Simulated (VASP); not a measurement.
A convergence study with VASP on TiPd₂ (space group I4/mmm): one setting is varied, all else stays as given below, so the limit is that of these other settings.

```
CELL_PARAMETERS angstrom
     -1.63740     1.63740     4.38823
      1.63740    -1.63740     4.38823
      1.63740     1.63740    -4.38823
ATOMIC_POSITIONS crystal
  Ti 0.00000 0.00000 0.00000
  Pd 0.65686 0.65686 0.00000
  Pd 0.34314 0.34314 0.00000
```

Computed with PBEsol GGA, VASP's PBE PAW potentials (set 64) (plane waves; VASP). The tightest run used: 550 eV cut-off, 23×23×23 Γ-centred mesh, first-order Methfessel-Paxton smearing of 0.10 eV, potentials Ti_sv Pd.

```tsv
setting	E (eV/atom)	pressure (GPa)	largest force (eV/Å)	irreducible k-points
1×1×1 mesh	-9.0639	-26.02	3.868	1
2×2×2 mesh	-7.0094	-0.94	0.405	4
3×3×3 mesh	-7.4558	-9.54	0.078	6
4×4×4 mesh	-7.3385	-8.20	0.011	13
5×5×5 mesh	-7.3815	-8.91	0.103	18
6×6×6 mesh	-7.3713	-8.31	0.089	30
7×7×7 mesh	-7.3677	-8.61	0.076	40
8×8×8 mesh	-7.3713	-8.51	0.105	59
9×9×9 mesh	-7.3687	-8.49	0.081	75
10×10×10 mesh	-7.3719	-8.53	0.098	102
11×11×11 mesh	-7.3690	-8.46	0.083	126
```

These are the cheaper rows. Estimate the results at 23×23×23 mesh, and how far the last row shown lies from them.

| quantity | tightest run | last row shown is off by |
|---|---|---|
| E (eV/atom) | -7.3704 | 0.0014 |
| pressure (GPa) | -8.53 | 0.07 |
| largest force (eV/Å) | 0.087 | -0.003 |

The structure comes from a computed database's TiPd2 entry (I4/mmm); how it stands against other phases isn't given here. The cell was not relaxed at this level.
